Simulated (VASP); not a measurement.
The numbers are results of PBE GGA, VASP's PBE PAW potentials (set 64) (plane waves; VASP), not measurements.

The input files of a VASP run:

### INCAR
```
SYSTEM = HgSe
PREC = Accurate
ENCUT = 300
EDIFF = 1E-6
NELM = 100
ALGO = Normal
LREAL = .FALSE.
LASPH = .TRUE.
ISMEAR = -1
SIGMA = 0.02
GGA = PE
LMAXMIX = 6
LWAVE = .FALSE.
LCHARG = .FALSE.
ISIF = 2
```

### KPOINTS
```
kpoints
0
gamma
  6 6 6
0 0 0
```

File POSCAR:
```
HgSe
1
    0.0000000000     3.0287520000     3.0287520000
    3.0287520000     0.0000000000     3.0287520000
    3.0287520000     3.0287520000     0.0000000000
Hg Se
1 1
Direct
  0.0000000000   0.0000000000   0.0000000000
  0.2500000000   0.2500000000   0.2500000000
```

POTCAR, in this order: Hg Se (PBE.64 set). Program: vasp_std.

Unless said otherwise, spin-orbit coupling is left out, though it shifts the bands of the heavy elements here.

### Question
Predict the energy per atom (σ→0), pressure, band gap (on the k-mesh).

### Answer

| Quantity | Value |
|---|---|
| energy per atom (σ→0) | -1.990 eV/atom |
| band gap (on the k-mesh) | none (metal, semimetal or under 0.01 eV) |
| pressure | 5.44 GPa |

File OSZICAR:
```
...
DAV:   7    -0.398102493481E+01    0.13054E-01   -0.14396E-01   451   0.313E+00    0.279E+00
DAV:   8    -0.397983966202E+01    0.11853E-02   -0.19180E-02   436   0.199E+00    0.247E-01
DAV:   9    -0.397964687618E+01    0.19279E-03   -0.23224E-03   456   0.765E-01    0.112E-01
DAV:  10    -0.397964602082E+01    0.85536E-06   -0.20123E-04   451   0.212E-01    0.329E-02
DAV:  11    -0.397966110915E+01   -0.15088E-04   -0.48420E-05   416   0.777E-02    0.149E-02
DAV:  12    -0.397965918380E+01    0.19254E-05   -0.13504E-05   491   0.586E-02    0.521E-03
DAV:  13    -0.397965939795E+01   -0.21415E-06   -0.12212E-06   315   0.838E-03
   1 F= -.39796594E+01 E0= -.39794826E+01  d E =-.353643E-03
```

The structure is a typed HgSe crystal (F-43m). The cell was not relaxed at this level.
